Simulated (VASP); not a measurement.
Method: PBE GGA, VASP's PBE PAW potentials (set 64) (plane waves; VASP).

A VASP calculation is set up with these files.

**INCAR**
```
SYSTEM = Ag2O
PREC = Accurate
ENCUT = 520
EDIFF = 1E-7
NELM = 100
ALGO = Normal
LREAL = .FALSE.
LASPH = .TRUE.
ISMEAR = 0
SIGMA = 0.05
GGA = PE
LMAXMIX = 4
LWAVE = .FALSE.
LCHARG = .FALSE.
LORBIT = 11
ICHARG = 11
```

File KPOINTS:
```
k-points along high-symmetry lines
15
Line-mode
Reciprocal
  0.000000   0.000000   0.000000 ! GAMMA
  0.000000   0.500000   0.000000 ! X

  0.000000   0.500000   0.000000 ! X
  0.500000   0.500000   0.000000 ! M

  0.500000   0.500000   0.000000 ! M
  0.000000   0.000000   0.000000 ! GAMMA

  0.000000   0.000000   0.000000 ! GAMMA
  0.500000   0.500000   0.500000 ! R

  0.500000   0.500000   0.500000 ! R
  0.000000   0.500000   0.000000 ! X

  0.500000   0.500000   0.500000 ! R
  0.500000   0.500000   0.000000 ! M
```

File POSCAR:
```
Ag2O
4.8110630
  0.9999999516   0.0000000000   0.0000000000
  0.0000000000   0.9999999516   0.0000000000
  0.0000000000   0.0000000000   0.9999999516
Ag O
4 2
direct
  0.7500000000   0.2500000000   0.7500000000
  0.2500000000   0.7500000000   0.7500000000
  0.7500000000   0.7500000000   0.2500000000
  0.2500000000   0.2500000000   0.2500000000
  0.0000000000   0.0000000000   0.0000000000
  0.5000000000   0.5000000000   0.5000000000
```

POTCAR, in this order: Ag O (PBE.64 set). Program: vasp_std. Read from the step before: CHGCAR.

The run wrote:

File OUTCAR:
```
 ion  position               nearest neighbor table
   1  0.750  0.250  0.750-   5 2.08   6 2.08   4 3.40   2 3.40   3 3.40   3 3.40   4 3.40   2 3.40
                             3 3.40   3 3.40   2 3.40   4 3.40   4 3.40   2 3.40
   2  0.250  0.750  0.750-   5 2.08   6 2.08   4 3.40   1 3.40   3 3.40   3 3.40   4 3.40   1 3.40
                             4 3.40   4 3.40   1 3.40   3 3.40   3 3.40   1 3.40
   3  0.750  0.750  0.250-   5 2.08   6 2.08   4 3.40   1 3.40   2 3.40   1 3.40   2 3.40   1 3.40
                             4 3.40   1 3.40   2 3.40   4 3.40   2 3.40   4 3.40
   4  0.250  0.250  0.250-   5 2.08   6 2.08   3 3.40   1 3.40   2 3.40   1 3.40   2 3.40   2 3.40
                             3 3.40   2 3.40   1 3.40   3 3.40   1 3.40   3 3.40
   5  0.000  0.000  0.000-   1 2.08   2 2.08   3 2.08   4 2.08
   6  0.500  0.500  0.500-   1 2.08   2 2.08   3 2.08   4 2.08
  LATTYP: Found a simple cubic cell.
 ALAT       =     4.8110627671
 Subroutine PRICEL returns:
 Original cell was already a primitive cell.
 Subroutine GETGRP returns: Found 48 space group operations
The static configuration has the point symmetry T_d .
 The point group associated with its full space group is O_h .
The dynamic configuration has the point symmetry T_d .
 Subroutine INISYM returns: Found 48 space group operations
   k-points           NKPTS =     90   k-points in BZ     NKDIM =     90   number of bands    NBANDS=     33
   number of dos      NEDOS =    301   number of ions     NIONS =      6
   total plane-waves  NPLWV =  46656
   dimension x,y,z NGX =    36 NGY =   36 NGZ =   36
   dimension x,y,z NGXF=    72 NGYF=   72 NGZF=   72
   ions per type =               4   2
   PREC   = accura    normal or accurate (medium, high low for compatibility)
   ISTART =      0    job   : 0-new  1-cont  2-samecut
   ICHARG =     11    charge: 1-file 2-atom 10-const
   ISPIN  =      1    spin polarized calculation?
   LNONCOLLINEAR =      F non collinear calculations
   LSORBIT =      F    spin-orbit coupling
   INIWAV =      1    electr: 0-lowe 1-rand  2-diag
   ENCUT  =  520.0 eV  38.22 Ry    6.18 a.u.   8.95  8.95  8.95*2*pi/ulx,y,z
   NELM   =    100;   NELMIN=  2; NELMDL= -5     # of ELM steps
   EDIFF  = 0.1E-06   stopping-criterion for ELM
   LREAL  =      F    real-space projection
   NLSPLINE    = F    spline interpolate recip. space projectors
   LMAXMIX     =    4 max onsite mixed and CHGCAR
   VOSKOWN=      0    Vosko Wilk Nusair interpolation
...
```

File OSZICAR:
```
       N       E                     dE             d eps       ncg     rms          rms(c)
DAV:   1     0.371211950816E+03    0.37121E+03   -0.29087E+04  5940   0.163E+03
DAV:   2    -0.186765982116E+01   -0.37308E+03   -0.36234E+03  6594   0.356E+02
DAV:   3    -0.206813676920E+02   -0.18814E+02   -0.18478E+02  6871   0.761E+01
DAV:   4    -0.209564933247E+02   -0.27513E+00   -0.27459E+00  6479   0.976E+00
DAV:   5    -0.209595743008E+02   -0.30810E-02   -0.30804E-02  6895   0.990E-01
DAV:   6    -0.209596424986E+02   -0.68198E-04   -0.68194E-04  6692   0.138E-01
DAV:   7    -0.209596445274E+02   -0.20288E-05   -0.20286E-05  6980   0.221E-02
DAV:   8    -0.209596446111E+02   -0.83764E-07   -0.84069E-07  6084   0.408E-03
   1 F= -.20959645E+02 E0= -.20956378E+02  d E =-.653316E-02
```

File OUTCAR:
```
 val. band max:        3.9974143528   @ k =   0.0357   0.0357   0.0357

 cond. band min:       4.0133031349   @ k =   0.0000   0.0714   0.0000



 k-point     1 :       0.0000    0.0000    0.0000
  band No.  band energies     occupation
      1     -14.4099      2.00000
      2     -13.8267      2.00000
      3      -2.3530      2.00000
      4      -2.3530      2.00000
      5      -2.3530      2.00000
      6      -0.2666      2.00000
      7       0.0073      2.00000
      8       0.0073      2.00000
      9       0.2021      2.00000
     10       0.2021      2.00000
     11       0.2021      2.00000
     12       0.6390      2.00000
     13       0.6390      2.00000
     14       0.6390      2.00000
     15       1.0101      2.00000
     16       1.0101      2.00000
     17       1.1618      2.00000
     18       1.1618      2.00000
     19       1.1618      2.00000
     20       1.3462      2.00000
     21       1.3462      2.00000
     22       1.3462      2.00000
     23       1.4858      2.00000
     24       1.4858      2.00000
     25       1.4858      2.00000
     26       3.9478      1.90612
     27       3.9945      1.27725
     28       3.9945      1.27725
     29       3.9945      1.27725
     30       6.2303      0.00000
     31       6.2303      0.00000
     32      11.0201      0.00000
     33      11.0201      0.00000

 k-point     2 :       0.0000    0.0357    0.0000
  band No.  band energies     occupation
      1     -14.4081      2.00000
      2     -13.8286      2.00000
      3      -2.3489      2.00000
      4      -2.3489      2.00000
      5      -2.3474      2.00000
      6      -0.2609      2.00000
      7       0.0006      2.00000
      8       0.0103      2.00000
      9       0.1828      2.00000
     10       0.1828      2.00000
     11       0.2037      2.00000
     12       0.6257      2.00000
     13       0.6343      2.00000
     14       0.6343      2.00000
     15       1.0111      2.00000
     16       1.0184      2.00000
...
```

The density is held fixed in this step, so its total energy and stress have no physical meaning.

The compound is Ag2O in the cuprite structure. It was relaxed first, which changed the volume by +5 %.
